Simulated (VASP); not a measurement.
# CsAg3 (Pm-3m) in VASP: notebook

The runs below take CsAg3 through single point, with PBEsol.

Program: VASP 6.6.1. These are calculated values, not measurements. Logs are shortened: lines on timing, memory, paths and dates and some standing lists are left out, and cuts for length are marked.

## (1) The cell of the first run

The structure is cubic, space group Pm-3m (No. 221). The conventional cell has a = 4.617 Å, b = 4.617 Å, c = 4.617 Å, α = 90.00°, β = 90.00°, γ = 90.00°. Cs (site symmetry m-3m) has 12 Ag at 3.26 Å within 4.3 Å. Within 4.3 Å of Ag (site symmetry 4/mmm) lie 4 Cs at 3.26 Å and 8 Ag at 3.26 Å.

## (2) Single point, PBEsol

The input, INCAR:

```
ALGO = Normal
EDIFF = 1E-6
ENCUT = 500
GGA = PS
GGA_COMPAT = False
ISIF = 2
ISMEAR = 0
LASPH = True
LCHARG = True
LELF = True
LREAL = False
LVHAR = True
LWAVE = False
NBANDS = 29
NELM = 120
PREC = Accurate
SIGMA = 0.1
```

The input, KPOINTS:

```
k-points
0
Gamma
  4 4 4
```

The input, POSCAR:

```
CsAg3
1.0
    4.6166166816      0.0000000000      0.0000000000
    0.0000000000      4.6166166816      0.0000000000
    0.0000000000      0.0000000000      4.6166166816
Cs Ag
1 3
Direct
    0.0000000000      0.0000000000      0.0000000000
    0.0000000000      0.5000000000      0.5000000000
    0.5000000000      0.0000000000      0.5000000000
    0.5000000000      0.5000000000      0.0000000000
```

Potentials or basis: VASP PAW PBE potentials, release 64 (Cs_sv, Ag).

Started as:

```sh
> cat potpaw_PBE.64/Cs_sv/POTCAR potpaw_PBE.64/Ag/POTCAR > POTCAR
> mpirun -np 1 vasp_std > vasp.out
```

OUTCAR:

```text
EDIFF = 1E-6
   ENCUT = 500
   GGA = PS
   ISIF = 2
   ISMEAR = 0
   LASPH = True
   LREAL = False
   NELM = 120
   PREC = Accurate

 ion  position               nearest neighbor table
   1  0.000  0.000  0.000-   2 3.26   3 3.26   4 3.26   2 3.26   3 3.26   2 3.26   4 3.26   2 3.26
                             3 3.26   4 3.26   3 3.26   4 3.26
   2  0.000  0.500  0.500-   1 3.26   3 3.26   4 3.26   1 3.26   4 3.26   1 3.26   3 3.26   1 3.26
                             3 3.26   4 3.26   4 3.26   3 3.26
   3  0.500  0.000  0.500-   1 3.26   2 3.26   4 3.26   1 3.26   4 3.26   2 3.26   4 3.26   4 3.26
                             1 3.26   2 3.26   1 3.26   2 3.26
   4  0.500  0.500  0.000-   1 3.26   2 3.26   3 3.26   2 3.26   3 3.26   1 3.26   3 3.26   3 3.26
                             1 3.26   2 3.26   2 3.26   1 3.26

  LATTYP: Found a simple cubic cell.
 ALAT       =     4.6166166816

  Lattice vectors:

 A1 = (   4.6166166816,   0.0000000000,   0.0000000000)
 A2 = (   0.0000000000,   4.6166166816,   0.0000000000)
 A3 = (   0.0000000000,   0.0000000000,   4.6166166816)

Analysis of symmetry for initial positions (statically):
=====================================================================
 Subroutine PRICEL returns:
 Original cell was already a primitive cell.

 Routine SETGRP: Setting up the symmetry group for a
 simple cubic supercell.

 Subroutine GETGRP returns: Found 48 space group operations
 (whereof 48 operations were pure point group operations)
 out of a pool of 48 trial point group operations.

The static configuration has the point symmetry O_h .

Analysis of symmetry for dynamics (positions and initial velocities):
=====================================================================
 Subroutine PRICEL returns:
 Original cell was already a primitive cell.

 Routine SETGRP: Setting up the symmetry group for a
 simple cubic supercell.

 Subroutine GETGRP returns: Found 48 space group operations
 (whereof 48 operations were pure point group operations)
 out of a pool of 48 trial point group operations.

The dynamic configuration has the point symmetry O_h .

 Subroutine INISYM returns: Found 48 space group operations
 (whereof 48 operations are pure point group operations),
 and found     1 'primitive' translations

----------------------------------------------------------------------------------------

                                     Primitive cell

  volume of cell :      98.3946

  direct lattice vectors                    reciprocal lattice vectors
     4.616616682  0.000000000  0.000000000     0.216608843  0.000000000  0.000000000
     0.000000000  4.616616682  0.000000000     0.000000000  0.216608843  0.000000000
     0.000000000  0.000000000  4.616616682     0.000000000  0.000000000  0.216608843

  length of vectors
     4.616616682  4.616616682  4.616616682     0.216608843  0.216608843  0.216608843

  position of ions in fractional coordinates (direct lattice)
     0.000000000  0.000000000  0.000000000
     0.000000000  0.500000000  0.500000000
     0.500000000  0.000000000  0.500000000
     0.500000000  0.500000000  0.000000000

  ion indices of the primitive-cell ions
   primitive index   ion index
                 1           1
                 2           2
                 3           3
                 4           4

----------------------------------------------------------------------------------------

 KPOINTS: k-points

Automatic generation of k-mesh.
 Grid dimensions read from file:
 generate k-points for:    4    4    4

 Generating k-lattice:

  Cartesian coordinates                     Fractional coordinates (reciprocal lattice)
     0.054152211  0.000000000  0.000000000     0.250000000  0.000000000  0.000000000
     0.000000000  0.054152211  0.000000000     0.000000000  0.250000000  0.000000000
     0.000000000  0.000000000  0.054152211     0.000000000  0.000000000  0.250000000

  Length of vectors
     0.054152211  0.054152211  0.054152211

  Shift w.r.t. Gamma in fractional coordinates (k-lattice)
     0.000000000  0.000000000  0.000000000

 Subroutine IBZKPT returns following result:
 ===========================================

 Found     10 irreducible k-points:

 Following reciprocal coordinates:
            Coordinates               Weight
  0.000000  0.000000  0.000000      1.000000
  0.250000  0.000000  0.000000      6.000000
  0.500000  0.000000  0.000000      3.000000
  0.250000  0.250000  0.000000     12.000000
  0.500000  0.250000  0.000000     12.000000
  0.500000  0.500000  0.000000      3.000000
  0.250000  0.250000  0.250000      8.000000
  0.500000  0.250000  0.250000     12.000000
  0.500000  0.500000  0.250000      6.000000
  0.500000  0.500000  0.500000      1.000000
   k-points           NKPTS =     10   k-points in BZ     NKDIM =     10   number of bands    NBANDS=     29
   number of dos      NEDOS =    301   number of ions     NIONS =      4
   total plane-waves  NPLWV =  46656
   dimension x,y,z NGX =    36 NGY =   36 NGZ =   36
   dimension x,y,z NGXF=    72 NGYF=   72 NGZF=   72
   ions per type =               1   3
   NGX,Y,Z   is equivalent  to a cutoff of  12.96, 12.96, 12.96 a.u.
   NGXF,Y,Z  is equivalent  to a cutoff of  25.93, 25.93, 25.93 a.u.
 SYSTEM =  unknown system
   PREC   = accura    normal or accurate (medium, high low for compatibility)
   ISTART =      0    job   : 0-new  1-cont  2-samecut
   ICHARG =      2    charge: 1-file 2-atom 10-const
   ISPIN  =      1    spin polarized calculation?
   LNONCOLLINEAR =      F non collinear calculations
   LSORBIT =      F    spin-orbit coupling
   LASPH  =      T    aspherical Exc in radial PAW
   ENCUT  =  500.0 eV  36.75 Ry    6.06 a.u.   8.42  8.42  8.42*2*pi/ulx,y,z
   NELM   =    120;   NELMIN=  2; NELMDL= -5     # of ELM steps
   EDIFF  = 0.1E-05   stopping-criterion for ELM
   LREAL  =      F    real-space projection
   EDIFFG = 0.1E-04   stopping-criterion for IOM
   NSW    =      0    number of steps for IOM
   IBRION =     -1    ionic relax: 0-MD 1-quasi-New 2-CG
   NFREE  =      0    steps in history (QN), initial steepest desc. (CG)
   ISIF   =      2    stress and relaxation
   ISYM   =      2    0-nonsym 1-usesym 2-fastsym
   POTIM  = 0.5000    time-step for ionic-motion
   TEBEG  =    0.0;   TEEND  =   0.0 temperature during run
   PSTRESS=    0.0 pullay stress
   NELECT =      42.0000    total number of electrons
   NUPDOWN=      -1.0000    fix difference up-down
   EMIN   =  10.00;   EMAX   =-10.00  energy-range for DOS
   EFERMI =   0.00;   METHOD = LEGACY
   ISMEAR =     0;   SIGMA  =   0.10  broadening in eV -4-tet -1-fermi 0-gaus
   EFERMI_NEDOS =   21; number of points for ismear=-14 and -15
   IALGO  =     38    algorithm
   IMIX   =      4    mixing-type and parameters
     AMIX     =   0.40;   BMIX     =  1.00
     AMIX_MAG =   1.60;   BMIX_MAG =  1.00
  volume/ion in A,a.u.               =      24.60       166.00
  Fermi-wavevector in a.u.,A,eV,Ry     =   1.232634  2.329340 20.672506  1.519386
  Thomas-Fermi vector in A             =   2.367396
   LORBIT       =      0    0 simple, 1 ext, 2 COOP (PROOUT), +10 PAW based schemes
   GGA     = PS    functional components
   LHFCALC =     F    Hartree Fock is set to
   AEXX    =    0.0000 exact exchange contribution
   IVDW    =     0    specifies the selected vdW correction
   LEPSILON=     F    determine dielectric tensor
   LRPA    =     F    only Hartree local field effects (RPA)
 non-spin polarized calculation
 Gauss-broadening in eV      SIGMA  =   0.10
  energy-cutoff  :      500.00
  volume of cell :       98.39
 maximum number of plane-waves:      2522
 NGX is ok and might be reduce to    36
   NGX = 17   NGY = 17   NGZ = 17

 number of electron      41.9999993 magnetization

 Free energy of the ion-electron system (eV)
  ---------------------------------------------------
  ext. energy  EPLUGINS =         0.00000000
  ---------------------------------------------------
  free energy    TOTEN  =        -8.22148045 eV

  energy without entropy =       -8.21559724  energy(sigma->0) =       -8.21853885

 E-fermi :   5.4848     XC(G=0): -10.6549

 val. band max:        5.3242272924   @ k =   0.5000   0.5000   0.2500
 cond. band min:       5.5830687916   @ k =   0.5000   0.5000   0.0000
 fundamental gap:      0.2588414992
 Fermi energy:         5.4847802000

 k-point     1 :       0.0000    0.0000    0.0000
  band No.  band energies     occupation
      1     -16.6940      2.00000
      2      -3.6388      2.00000
      3      -3.6388      2.00000
      4      -3.6388      2.00000
      5      -0.1747      2.00000
      6       0.0331      2.00000
[... 21 lines left out ...]
     28      12.0859      0.00000
     29      12.3432      0.00000

 k-point     2 :       0.2500    0.0000    0.0000
  band No.  band energies     occupation
      1     -16.6752      2.00000
      2      -4.1224      2.00000
      3      -3.6984      2.00000
      4      -3.6984      2.00000
      5       0.1236      2.00000
      6       0.1815      2.00000
[... 21 lines left out ...]
     28      11.0335      0.00000
     29      12.0034      0.00000

 k-point     3 :       0.5000    0.0000    0.0000
  band No.  band energies     occupation
      1     -16.6563      2.00000
      2      -4.5020      2.00000
      3      -3.7544      2.00000
      4      -3.7544      2.00000
      5       0.2991      2.00000
      6       0.4268      2.00000
[... 21 lines left out ...]
     28      11.5825      0.00000
     29      11.9232      0.00000

 k-point     4 :       0.2500    0.2500    0.0000
  band No.  band energies     occupation
      1     -16.6591      2.00000
      2      -4.1560      2.00000
      3      -3.9932      2.00000
      4      -3.7463      2.00000
      5       0.2301      2.00000
      6       0.3635      2.00000
[... 21 lines left out ...]
     28      12.4046      0.00000
     29      12.7441      0.00000

 k-point     5 :       0.5000    0.2500    0.0000
  band No.  band energies     occupation
      1     -16.6429      2.00000
      2      -4.3937      2.00000
      3      -4.0314      2.00000
      4      -3.7919      2.00000
      5       0.4087      2.00000
      6       0.4799      2.00000
[... 21 lines left out ...]
     28      11.7814      0.00000
     29      11.8538      0.00000

 k-point     6 :       0.5000    0.5000    0.0000
  band No.  band energies     occupation
      1     -16.6293      2.00000
      2      -4.2778      2.00000
      3      -4.2778      2.00000
      4      -3.8280      2.00000
      5       0.4650      2.00000
      6       0.4650      2.00000
[... 21 lines left out ...]
     28      11.9937      0.00000
     29      12.4444      0.00000

 k-point     7 :       0.2500    0.2500    0.2500
  band No.  band energies     occupation
      1     -16.6456      2.00000
      2      -4.1798      2.00000
      3      -3.9472      2.00000
      4      -3.9472      2.00000
      5       0.2608      2.00000
      6       0.3315      2.00000
[... 21 lines left out ...]
     28      11.8500      0.00000
     29      13.5416      0.00000

 k-point     8 :       0.5000    0.2500    0.2500
  band No.  band energies     occupation
      1     -16.6321      2.00000
      2      -4.2804      2.00000
      3      -4.0553      2.00000
      4      -3.9009      2.00000
      5       0.2998      2.00000
      6       0.4782      2.00000
[... 21 lines left out ...]
     28      12.4225      0.00000
     29      12.8729      0.00000

 k-point     9 :       0.5000    0.5000    0.2500
  band No.  band energies     occupation
      1     -16.6212      2.00000
      2      -4.1576      2.00000
      3      -4.1576      2.00000
      4      -3.9272      2.00000
      5       0.2818      2.00000
      6       0.3242      2.00000
[... 21 lines left out ...]
     28      13.0551      0.00000
     29      13.6970      0.00000

 k-point    10 :       0.5000    0.5000    0.5000
  band No.  band energies     occupation
      1     -16.6131      2.00000
      2      -4.0256      2.00000
      3      -4.0256      2.00000
      4      -4.0256      2.00000
      5       0.0919      2.00000
      6       0.0919      2.00000
[... 21 lines left out ...]
     28      13.0587      0.00000
     29      14.6716      0.00000

------------------------ aborting loop because EDIFF is reached ----------------------------------------

  FORCE on cell =-STRESS in cart. coord.  units (eV):
  Direction    XX          YY          ZZ          XY          YZ          ZX
  --------------------------------------------------------------------------------------
  -------------------------------------------------------------------------------------
  Total        0.0937448      0.0937448      0.0937448     -0.0000000     -0.0000000     -0.0000000
  in kB        1.5264638      1.5264638      1.5264638     -0.0000000     -0.0000000     -0.0000000
  external PRESSURE =       1.5264638 kB  Pullay stress =       0.0000000 kB

 VOLUME and BASIS-vectors are now :
 -----------------------------------------------------------------------------
  energy-cutoff  :      500.00
  volume of cell :       98.39
      direct lattice vectors                 reciprocal lattice vectors
     4.616616682  0.000000000  0.000000000     0.216608843  0.000000000  0.000000000
     0.000000000  4.616616682  0.000000000     0.000000000  0.216608843  0.000000000
     0.000000000  0.000000000  4.616616682     0.000000000  0.000000000  0.216608843

 POSITION                                       TOTAL-FORCE (eV/Angst)
 -----------------------------------------------------------------------------------
      0.00000      0.00000      0.00000         0.000000      0.000000      0.000000
      0.00000      2.30831      2.30831         0.000000      0.000000      0.000000
      2.30831      0.00000      2.30831         0.000000      0.000000      0.000000
      2.30831      2.30831      0.00000         0.000000      0.000000      0.000000
 -----------------------------------------------------------------------------------
    total drift:                                0.000000      0.000000      0.000000

  FREE ENERGIE OF THE ION-ELECTRON SYSTEM (eV)
  ---------------------------------------------------
  free  energy   TOTEN  =        -8.2214804469 eV

  energy  without entropy=       -8.2155972442  energy(sigma->0) =       -8.21853885
```

Wall time 29 s (1 thread of AMD EPYC 7R43 (Zen 3), shared host); peak memory 0.18 GiB.

Results:

* Free energy: -8.2215 eV
* Pressure: 0.2 GPa
* Band gap on the k mesh: zero (bands 21 and 22 overlap by 1.74 eV)

Caveat: the PAW data sets were made with another functional, which shifts forces and pressure a little; spin-orbit coupling is left out, which moves the levels of the heavy elements.

(Part 1 of 2 ends here.)
